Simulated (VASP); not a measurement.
# SrLiBr3 (Pm-3m) in VASP: further runs

The runs below take SrLiBr3 through single point, relaxation of cell and atoms, with PBEsol.

Everything below comes from runs of VASP 6.6.1. Logs are shortened: lines on timing, memory, paths and dates and some standing lists are left out, and cuts for length are marked.

## Step 1: The cell of the first run

The structure is cubic, space group Pm-3m (No. 221). Conventional cell: a = 5.024 Å, b = 5.024 Å, c = 5.024 Å, α = 90.00°, β = 90.00°, γ = 90.00°. Around Sr (site symmetry m-3m) lie 12 Br at 3.55 Å. Li (site symmetry m-3m) has 6 Br at 2.51 Å as nearest neighbours. Br (site symmetry 4/mmm) is surrounded by 2 Li at 2.51 Å.

The cell was built by a generator and needn't be a form met in nature.

## Step 2: Single point, PBEsol (cell and atoms relaxed tightly for phonons)

INCAR reads:

```
SYSTEM = SrLiBr3
PREC = Accurate
ENCUT = 520
EDIFF = 1E-7
ISMEAR = 0
SIGMA = 0.01
LREAL = .False.
LASPH = .True.
NELM = 60
ALGO = Normal
ISIF = 2
LWAVE = .False.
LCHARG = .True.
GGA = PS
LELF = .True.
LVHAR = .True.
NBANDS = 25
```

KPOINTS reads:

```
regular mesh
0
Gamma
  4 4 4
  0 0 0
```

POSCAR reads:

```
SrLiBr3
1.0
    5.0242462622      0.0000000000      0.0000000000
    0.0000000000      5.0242462622      0.0000000000
    0.0000000000      0.0000000000      5.0242462622
Sr Li Br
1 1 3
Direct
    0.0000000000      0.0000000000      0.0000000000
    0.5000000000      0.5000000000      0.5000000000
    0.0000000000      0.5000000000      0.5000000000
    0.5000000000      0.5000000000      0.0000000000
    0.5000000000      0.0000000000      0.5000000000
```

Potentials or basis: VASP PAW PBE potentials, release 64 (Sr_sv, Li_sv, Br).

Command:

```sh
cat potpaw_PBE.64/Sr_sv/POTCAR potpaw_PBE.64/Li_sv/POTCAR potpaw_PBE.64/Br/POTCAR > POTCAR
mpirun -np 1 vasp_std > vasp.out
```

OUTCAR:

```text
SYSTEM = SrLiBr3
   PREC = Accurate
   ENCUT = 520
   EDIFF = 1E-7
   ISMEAR = 0
   LREAL = .False.
   LASPH = .True.
   NELM = 60
   ISIF = 2
   GGA = PS

 ion  position               nearest neighbor table
   1  0.000  0.000  0.000-   3 3.55   4 3.55   5 3.55   3 3.55   5 3.55   3 3.55   4 3.55   3 3.55
                             4 3.55   5 3.55   5 3.55   4 3.55
   2  0.500  0.500  0.500-   3 2.51   4 2.51   5 2.51   4 2.51   5 2.51   3 2.51
   3  0.000  0.500  0.500-   2 2.51   2 2.51   1 3.55   1 3.55   1 3.55   1 3.55
   4  0.500  0.500  0.000-   2 2.51   2 2.51   1 3.55   1 3.55   1 3.55   1 3.55
   5  0.500  0.000  0.500-   2 2.51   2 2.51   1 3.55   1 3.55   1 3.55   1 3.55

  LATTYP: Found a simple cubic cell.
 ALAT       =     5.0242462622

  Lattice vectors:

 A1 = (   5.0242462622,   0.0000000000,   0.0000000000)
 A2 = (   0.0000000000,   5.0242462622,   0.0000000000)
 A3 = (   0.0000000000,   0.0000000000,   5.0242462622)

Analysis of symmetry for initial positions (statically):
=====================================================================
 Subroutine PRICEL returns:
 Original cell was already a primitive cell.

 Routine SETGRP: Setting up the symmetry group for a
 simple cubic supercell.

 Subroutine GETGRP returns: Found 48 space group operations
 (whereof 48 operations were pure point group operations)
 out of a pool of 48 trial point group operations.

The static configuration has the point symmetry O_h .

Analysis of symmetry for dynamics (positions and initial velocities):
=====================================================================
 Subroutine PRICEL returns:
 Original cell was already a primitive cell.

 Routine SETGRP: Setting up the symmetry group for a
 simple cubic supercell.

 Subroutine GETGRP returns: Found 48 space group operations
 (whereof 48 operations were pure point group operations)
 out of a pool of 48 trial point group operations.

The dynamic configuration has the point symmetry O_h .

 Subroutine INISYM returns: Found 48 space group operations
 (whereof 48 operations are pure point group operations),
 and found     1 'primitive' translations

----------------------------------------------------------------------------------------

                                     Primitive cell

  volume of cell :     126.8273

  direct lattice vectors                    reciprocal lattice vectors
     5.024246262  0.000000000  0.000000000     0.199034830  0.000000000  0.000000000
     0.000000000  5.024246262  0.000000000     0.000000000  0.199034830  0.000000000
     0.000000000  0.000000000  5.024246262     0.000000000  0.000000000  0.199034830

  length of vectors
     5.024246262  5.024246262  5.024246262     0.199034830  0.199034830  0.199034830

  position of ions in fractional coordinates (direct lattice)
     0.000000000  0.000000000  0.000000000
     0.500000000  0.500000000  0.500000000
     0.000000000  0.500000000  0.500000000
     0.500000000  0.500000000  0.000000000
     0.500000000  0.000000000  0.500000000

  ion indices of the primitive-cell ions
   primitive index   ion index
                 1           1
                 2           2
                 3           3
                 4           4
                 5           5

----------------------------------------------------------------------------------------

 KPOINTS: regular mesh

Automatic generation of k-mesh.
 Grid dimensions read from file:
 generate k-points for:    4    4    4

 Generating k-lattice:

  Cartesian coordinates                     Fractional coordinates (reciprocal lattice)
     0.049758707  0.000000000  0.000000000     0.250000000  0.000000000  0.000000000
     0.000000000  0.049758707  0.000000000     0.000000000  0.250000000  0.000000000
     0.000000000  0.000000000  0.049758707     0.000000000  0.000000000  0.250000000

  Length of vectors
     0.049758707  0.049758707  0.049758707

  Shift w.r.t. Gamma in fractional coordinates (k-lattice)
     0.000000000  0.000000000  0.000000000

 Subroutine IBZKPT returns following result:
 ===========================================

 Found     10 irreducible k-points:

 Following reciprocal coordinates:
            Coordinates               Weight
  0.000000  0.000000  0.000000      1.000000
  0.250000  0.000000  0.000000      6.000000
  0.500000  0.000000  0.000000      3.000000
  0.250000  0.250000  0.000000     12.000000
  0.500000  0.250000  0.000000     12.000000
  0.500000  0.500000  0.000000      3.000000
  0.250000  0.250000  0.250000      8.000000
  0.500000  0.250000  0.250000     12.000000
  0.500000  0.500000  0.250000      6.000000
  0.500000  0.500000  0.500000      1.000000
   k-points           NKPTS =     10   k-points in BZ     NKDIM =     10   number of bands    NBANDS=     25
   number of dos      NEDOS =    301   number of ions     NIONS =      5
   total plane-waves  NPLWV =  64000
   dimension x,y,z NGX =    40 NGY =   40 NGZ =   40
   dimension x,y,z NGXF=    80 NGYF=   80 NGZF=   80
   ions per type =               1   1   3
   NGX,Y,Z   is equivalent  to a cutoff of  13.24, 13.24, 13.24 a.u.
   NGXF,Y,Z  is equivalent  to a cutoff of  26.47, 26.47, 26.47 a.u.
 SYSTEM =  SrLiBr3
   PREC   = accura    normal or accurate (medium, high low for compatibility)
   ISTART =      0    job   : 0-new  1-cont  2-samecut
   ICHARG =      2    charge: 1-file 2-atom 10-const
   ISPIN  =      1    spin polarized calculation?
   LNONCOLLINEAR =      F non collinear calculations
   LSORBIT =      F    spin-orbit coupling
   LASPH  =      T    aspherical Exc in radial PAW
   ENCUT  =  520.0 eV  38.22 Ry    6.18 a.u.   9.34  9.34  9.34*2*pi/ulx,y,z
   NELM   =     60;   NELMIN=  2; NELMDL= -5     # of ELM steps
   EDIFF  = 0.1E-06   stopping-criterion for ELM
   LREAL  =      F    real-space projection
   EDIFFG = 0.1E-05   stopping-criterion for IOM
   NSW    =      0    number of steps for IOM
   IBRION =     -1    ionic relax: 0-MD 1-quasi-New 2-CG
   NFREE  =      0    steps in history (QN), initial steepest desc. (CG)
   ISIF   =      2    stress and relaxation
   ISYM   =      2    0-nonsym 1-usesym 2-fastsym
   POTIM  = 0.5000    time-step for ionic-motion
   TEBEG  =    0.0;   TEEND  =   0.0 temperature during run
   PSTRESS=    0.0 pullay stress
   NELECT =      34.0000    total number of electrons
   NUPDOWN=      -1.0000    fix difference up-down
   EMIN   =  10.00;   EMAX   =-10.00  energy-range for DOS
   EFERMI =   0.00;   METHOD = LEGACY
   ISMEAR =     0;   SIGMA  =   0.01  broadening in eV -4-tet -1-fermi 0-gaus
   EFERMI_NEDOS =   21; number of points for ismear=-14 and -15
   IALGO  =     38    algorithm
   IMIX   =      4    mixing-type and parameters
     AMIX     =   0.40;   BMIX     =  1.00
     AMIX_MAG =   1.60;   BMIX_MAG =  1.00
  volume/ion in A,a.u.               =      25.37       171.17
  Fermi-wavevector in a.u.,A,eV,Ry     =   1.055594  1.994783 15.160680  1.114279
  Thomas-Fermi vector in A             =   2.190798
   LORBIT       =      0    0 simple, 1 ext, 2 COOP (PROOUT), +10 PAW based schemes
   GGA     = PS    functional components
   LHFCALC =     F    Hartree Fock is set to
   AEXX    =    0.0000 exact exchange contribution
   IVDW    =     0    specifies the selected vdW correction
   LEPSILON=     F    determine dielectric tensor
   LRPA    =     F    only Hartree local field effects (RPA)
 non-spin polarized calculation
 Gauss-broadening in eV      SIGMA  =   0.01
  energy-cutoff  :      520.00
  volume of cell :      126.83
 maximum number of plane-waves:      3450
 NGX is ok and might be reduce to    40
   NGX = 19   NGY = 19   NGZ = 19

 number of electron      34.0000003 magnetization

 Free energy of the ion-electron system (eV)
  ---------------------------------------------------
  ext. energy  EPLUGINS =         0.00000000
  ---------------------------------------------------
  free energy    TOTEN  =       -17.96985237 eV

  energy without entropy =      -17.96985237  energy(sigma->0) =      -17.96985237

 E-fermi :   1.5973     XC(G=0):  -8.9887

 val. band max:        1.4495982689   @ k =   0.5000   0.5000   0.5000
 cond. band min:       4.1901149304   @ k =   0.0000   0.0000   0.0000
 fundamental gap:      2.7405166615
 Fermi energy:         1.5973050329

 k-point     1 :       0.0000    0.0000    0.0000
  band No.  band energies     occupation
      1     -41.8503      2.00000
      2     -33.6136      2.00000
      3     -15.5371      2.00000
      4     -15.5371      2.00000
      5     -15.5371      2.00000
      6     -12.6536      2.00000
[... 17 lines left out ...]
     24       8.1059      0.00000
     25      10.6702      0.00000

 k-point     2 :       0.2500    0.0000    0.0000
  band No.  band energies     occupation
      1     -41.8503      2.00000
      2     -33.6134      2.00000
      3     -15.5604      2.00000
      4     -15.5357      2.00000
      5     -15.5357      2.00000
      6     -12.5126      2.00000
[... 17 lines left out ...]
     24       8.7339      0.00000
     25      10.0285      0.00000

 k-point     3 :       0.5000    0.0000    0.0000
  band No.  band energies     occupation
      1     -41.8503      2.00000
      2     -33.6131      2.00000
      3     -15.5831      2.00000
      4     -15.5342      2.00000
      5     -15.5342      2.00000
      6     -12.2607      2.00000
[... 160 lines left out ...]
 k-point     9 :       0.5000    0.5000    0.2500
  band No.  band energies     occupation
      1     -41.8502      2.00000
      2     -33.6125      2.00000
      3     -15.5601      2.00000
      4     -15.5601      2.00000
      5     -15.5422      2.00000
      6     -11.9732      2.00000
[... 17 lines left out ...]
     24       8.9794      0.00000
     25       8.9794      0.00000

 k-point    10 :       0.5000    0.5000    0.5000
  band No.  band energies     occupation
      1     -41.8503      2.00000
      2     -33.6123      2.00000
      3     -15.5529      2.00000
      4     -15.5529      2.00000
      5     -15.5529      2.00000
      6     -11.9738      2.00000
[... 17 lines left out ...]
     24       8.8504      0.00000
     25       8.8504      0.00000

------------------------ aborting loop because EDIFF is reached ----------------------------------------

  FORCE on cell =-STRESS in cart. coord.  units (eV):
  Direction    XX          YY          ZZ          XY          YZ          ZX
  --------------------------------------------------------------------------------------
  -------------------------------------------------------------------------------------
  Total        0.0486588      0.0486588      0.0486588     -0.0000000      0.0000000      0.0000000
  in kB        0.6146945      0.6146945      0.6146945     -0.0000000      0.0000000      0.0000000
  external PRESSURE =       0.6146945 kB  Pullay stress =       0.0000000 kB

 VOLUME and BASIS-vectors are now :
 -----------------------------------------------------------------------------
  energy-cutoff  :      520.00
  volume of cell :      126.83
      direct lattice vectors                 reciprocal lattice vectors
     5.024246262  0.000000000  0.000000000     0.199034830  0.000000000  0.000000000
     0.000000000  5.024246262  0.000000000     0.000000000  0.199034830  0.000000000
     0.000000000  0.000000000  5.024246262     0.000000000  0.000000000  0.199034830

 POSITION                                       TOTAL-FORCE (eV/Angst)
 -----------------------------------------------------------------------------------
      0.00000      0.00000      0.00000         0.000000      0.000000      0.000000
      2.51212      2.51212      2.51212         0.000000      0.000000      0.000000
      0.00000      2.51212      2.51212         0.000000      0.000000      0.000000
      2.51212      2.51212      0.00000         0.000000      0.000000      0.000000
      2.51212      0.00000      2.51212         0.000000      0.000000      0.000000
 -----------------------------------------------------------------------------------
    total drift:                                0.000000      0.000000     -0.000000

  FREE ENERGIE OF THE ION-ELECTRON SYSTEM (eV)
  ---------------------------------------------------
  free  energy   TOTEN  =       -17.9698523728 eV

  energy  without entropy=      -17.9698523728  energy(sigma->0) =      -17.96985237
```

Wall time 35 s (1 thread of Intel Xeon Platinum 8488C (Sapphire Rapids), shared host); peak memory 0.25 GiB.

What came out:

| Property | Result |
| --- | --- |
| Free energy | -17.9699 eV |
| Band gap on the k mesh | 2.74 eV, indirect (least direct gap 2.99 eV) |

Caveat: the cutoff is under 1.25 times the usual one of these potentials, so pressure, stress and relaxed cells hold a basis-set (Pulay) error; the PAW data sets were made with another functional, which shifts forces and pressure a little. A k mesh can miss the band edges.

## Step 3: Relaxation of cell and atoms, PBEsol (cell and atoms relaxed tightly for phonons)

INCAR reads:

```
PREC     = Accurate       # precision mode
ENCUT    = 600            # plane-wave cutoff, eV
EDIFF    = 1E-7           # SCF threshold, eV
ISMEAR   = 0              # smearing method
SIGMA    = 0.01           # smearing width, eV
LREAL    = F              # projectors in reciprocal space
LASPH    = T              # aspherical terms in the spheres
NELM     = 100            # most SCF steps
ALGO     = Normal         # electronic algorithm
ISIF     = 3              # what is computed and relaxed
LWAVE    = F              # write WAVECAR
LCHARG   = F              # write CHGCAR
GGA      = PS             # functional
IBRION   = 2              # ionic algorithm
NSW      = 80             # ionic steps
EDIFFG   = -0.001         # ionic threshold
```

KPOINTS reads:

```
regular mesh
0
Gamma
  4 4 4
```

POSCAR is that of step 2.

Potentials or basis: VASP PAW PBE potentials, release 64 (Sr_sv, Li_sv, Br).

Command:

```sh
cat potpaw_PBE.64/Sr_sv/POTCAR potpaw_PBE.64/Li_sv/POTCAR potpaw_PBE.64/Br/POTCAR > POTCAR
mpirun -np 1 vasp_std > vasp.out
```

It took 61 s on 1 thread of Intel Xeon Platinum 8488C (Sapphire Rapids), shared host; peak memory 0.26 GiB.

The run converged. Its results:

```
Free energy                            : -17.9706 eV
Relaxed volume                         : 25.41 Å³/atom
Relaxed cell                           : a = 5.027 Å, b = 5.027 Å, c = 5.027 Å, α = 90.00°, β = 90.00°, γ = 90.00°
Space group after relaxing (to 0.05 Å) : Pm-3m (No. 221)
Energy gained by relaxing              : 0.0 meV/atom
Ionic steps                            : 3
Pressure after relaxing                : 0.0 GPa
Band gap on the k mesh                 : 2.74 eV, indirect (least direct gap 2.99 eV)
```

Final structure:
```yaml
crystal:
  lattice:
    - [5.02699, 0.00000, 0.00000]
    - [0.00000, 5.02699, 0.00000]
    - [0.00000, 0.00000, 5.02699]
  atoms:
    - { symbol: Sr, position: [0.00000, 0.00000, 0.00000] }
    - { symbol: Li, position: [0.50000, 0.50000, 0.50000] }
    - { symbol: Br, position: [0.00000, 0.50000, 0.50000] }
    - { symbol: Br, position: [0.50000, 0.50000, 0.00000] }
    - { symbol: Br, position: [0.50000, 0.00000, 0.50000] }
```

Levels at points of the mesh, in eV from the valence-band top:
```csv
k point,band 13,band 14,band 15,band 16,band 17,band 18,band 19,band 20,band 21
"(0.00, 0.00, 0.00)",-1.10,-1.10,-0.25,-0.25,-0.25,2.74,3.49,3.49,4.42
"(0.50, 0.00, 0.00)",-1.69,-1.65,-1.65,-0.62,-0.62,4.60,4.73,5.23,5.30
"(0.50, 0.50, 0.00)",-1.83,-1.83,-1.83,-0.22,-0.09,4.85,5.09,6.12,6.22
"(0.50, 0.50, 0.50)",-0.19,-0.19,0.00,0.00,0.00,3.49,4.53,4.53,4.53
```

Caveat: the cutoff is under 1.25 times the usual one of these potentials, so pressure, stress and relaxed cells hold a basis-set (Pulay) error; the PAW data sets were made with another functional, which shifts forces and pressure a little.
